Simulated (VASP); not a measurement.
The cell holds one PtAl₂ (fluorite) (110) slab, with vacuum along c, ions free to move until forces fall under 0.03 eV/Å, no reconstruction beyond this cell, dipole correction on.

Given:

```yaml
crystal:
  lattice:
    - [4.20246, 0.00000, 0.00000]
    - [0.00000, 5.94318, 0.00000]
    - [0.00000, 0.00000, 27.69159]
  atoms:
    - { symbol: Al, position: [0.50000, 0.23510, 0.31326] }
    - { symbol: Al, position: [0.00000, 0.24910, 0.38697] }
    - { symbol: Al, position: [0.00000, 0.75090, 0.38697] }
    - { symbol: Al, position: [0.50000, 0.76490, 0.31326] }
    - { symbol: Al, position: [0.50000, 0.25005, 0.46170] }
    - { symbol: Al, position: [0.00000, 0.24995, 0.53830] }
    - { symbol: Al, position: [0.00000, 0.75005, 0.53830] }
    - { symbol: Al, position: [0.50000, 0.74995, 0.46170] }
    - { symbol: Al, position: [0.50000, 0.25090, 0.61303] }
    - { symbol: Al, position: [0.00000, 0.26490, 0.68674] }
    - { symbol: Al, position: [0.00000, 0.73510, 0.68674] }
    - { symbol: Al, position: [0.50000, 0.74910, 0.61303] }
    - { symbol: Pt, position: [0.00000, 0.00000, 0.31312] }
    - { symbol: Pt, position: [0.50000, 0.50000, 0.38440] }
    - { symbol: Pt, position: [0.00000, 0.00000, 0.46237] }
    - { symbol: Pt, position: [0.50000, 0.50000, 0.53763] }
    - { symbol: Pt, position: [0.00000, 0.00000, 0.61560] }
    - { symbol: Pt, position: [0.50000, 0.50000, 0.68688] }
```

Computed with PBE GGA, VASP's PBE PAW potentials (set 64) (plane waves; VASP). Numerical set-up: 400 eV cut-off, 7×5×1 Γ-centred mesh, first-order Methfessel-Paxton smearing of 0.10 eV, potentials Al Pt.

Slab and bulk use different k-meshes, so the surface energy is good to a few per cent at best. Unless said otherwise, spin-orbit coupling is left out, though it shifts the bands of the heavy elements here.

Problem. Predict its surface energy, work function, band gap (on the k-mesh).

Solution. 
| Quantity | Value |
|---|---|
| surface energy | 1.31 J/m^2 |
| work function | 4.49 eV |
| band gap (on the k-mesh) | none (metal, semimetal or under 0.01 eV) |

The cell is a thin slab with vacuum, built from PtAl2 (fluorite): (110) face.
